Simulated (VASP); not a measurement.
Level of theory: LDA (Ceperley-Alder, Perdew-Zunger), VASP's LDA PAW potentials (set 64) (plane waves; VASP).

The input files of a VASP run:

File KPOINTS:
```
Automatic mesh
0
Gamma
13 13 6
0 0 0
```

POSCAR:
```
MoN
1
    2.9178199514     0.0000000000     0.0000000000
   -1.4589099756     2.5269062768    -0.0000000000
   -0.0000000000    -0.0000000000     6.1725012836
Mo N
2 2
Direct
  0.3333330000   0.6666670000   0.0286856907
  0.6666670000   0.3333330000   0.5286856907
  0.3333330000   0.6666670000   0.3463143093
  0.6666670000   0.3333330000   0.8463143093
```

### INCAR
```
ALGO  =  Normal   # blocked Davidson
EDIFF  =  1E-7
ISIF  =  2   # forces and stress, cell fixed
NEDOS  =  601
LEFG  =  T
LASPH  =  T   # aspherical one-centre terms
PREC  =  Accurate
ENCUT  =  520   # plane-wave cut-off (eV)
LWAVE  =  F
LREAL  =  F   # projection in real space or not
SYSTEM  =  MoN
LMAXMIX  =  4
NELM  =  100
LORBIT  =  11   # lm-projected
ISMEAR  =  -5   # tetrahedra, Bloechl
LCHARG  =  T
```

POTCAR, in this order: Mo_sv N (LDA.64 set). Program: vasp_std.

The run wrote:

OSZICAR:
```
       N       E                     dE             d eps       ncg     rms          rms(c)
DAV:   1     0.423047364058E+03    0.42305E+03   -0.23783E+04  3864   0.172E+03
DAV:   2    -0.277453738647E+02   -0.45079E+03   -0.44581E+03  4327   0.515E+02
DAV:   3    -0.503189660959E+02   -0.22574E+02   -0.22345E+02  5206   0.110E+02
DAV:   4    -0.506139354271E+02   -0.29497E+00   -0.29404E+00  3962   0.121E+01
DAV:   5    -0.506182672328E+02   -0.43318E-02   -0.43485E-02  5006   0.125E+00    0.478E+01
DAV:   6    -0.448247448836E+02    0.57935E+01   -0.63047E+01  4619   0.484E+01    0.105E+01
DAV:   7    -0.439514061044E+02    0.87334E+00   -0.10126E+01  4509   0.200E+01    0.121E+01
DAV:   8    -0.437952860215E+02    0.15612E+00   -0.10003E+00  4728   0.685E+00    0.138E+00
DAV:   9    -0.437938655337E+02    0.14205E-02   -0.29621E-02  4421   0.137E+00    0.315E-01
DAV:  10    -0.437933849284E+02    0.48061E-03   -0.49005E-03  4906   0.551E-01    0.137E-01
DAV:  11    -0.437933299377E+02    0.54991E-04   -0.99297E-04  4539   0.174E-01    0.341E-02
DAV:  12    -0.437933094201E+02    0.20518E-04   -0.78604E-05  4619   0.512E-02    0.254E-03
DAV:  13    -0.437933087745E+02    0.64565E-06   -0.35670E-06  3978   0.122E-02    0.215E-03
DAV:  14    -0.437933089640E+02   -0.18950E-06   -0.18320E-07  3387   0.311E-03    0.101E-03
DAV:  15    -0.437933090851E+02   -0.12111E-06   -0.55084E-08  2842   0.146E-03    0.257E-04
DAV:  16    -0.437933090435E+02    0.41546E-07   -0.74910E-09  2674   0.649E-04
   1 F= -.43793309E+02 E0= -.43793309E+02  d E =0.000000E+00
```

**OUTCAR**
```
------------------------ aborting loop because EDIFF is reached ----------------------------------------
  FORCE on cell =-STRESS in cart. coord.  units (eV):
  Direction    XX          YY          ZZ          XY          YZ          ZX
  --------------------------------------------------------------------------------------
  Total        0.0072157      0.0072157      0.0450299      0.0000000     -0.0000000      0.0000000
  in kB        0.2540255      0.2540255      1.5852671      0.0000000     -0.0000000      0.0000000
  external PRESSURE =       0.6977727 kB  Pullay stress =       0.0000000 kB
  volume of cell :       45.51
      direct lattice vectors                 reciprocal lattice vectors
     2.917819951  0.000000000  0.000000000     0.342721627  0.197870417  0.000000000
    -1.458909976  2.526906277  0.000000000     0.000000000  0.395740835  0.000000000
     0.000000000  0.000000000  6.172501284     0.000000000  0.000000000  0.162008877
  FREE ENERGIE OF THE ION-ELECTRON SYSTEM (eV)
  ---------------------------------------------------
  free  energy   TOTEN  =       -43.7933090435 eV

  energy  without entropy=      -43.7933090435  energy(sigma->0) =      -43.79330904

 total charge

# of ion       s       p       d       tot
------------------------------------------
    1        2.340   6.251   4.063  12.654
    2        2.340   6.251   4.063  12.654
    3        1.252   2.470   0.000   3.722
    4        1.252   2.470   0.000   3.722
--------------------------------------------------
tot          7.185  17.441   8.126  32.752

 Electric field gradients after diagonalization (V/A^2)
 (convention: |V_zz| > |V_xx| > |V_yy|)
----------------------------------------------------------------------
 ion       V_xx      V_yy      V_zz     asymmetry (V_yy - V_xx)/ V_zz
----------------------------------------------------------------------
   1      21.524    21.524   -43.048       0.000
   2      21.524    21.524   -43.048       0.000
   3       7.128     7.127   -14.255       0.000
   4       7.128     7.127   -14.255       0.000
```
(Selected blocks of OUTCAR.)

For a metal the tetrahedron method with Blöchl corrections gives inexact stress and forces.

The structure was generated: MoN was put into the wurtzite type (P6_3mc), which need not be its known phase. It was relaxed first, which changed the volume by -35 %.
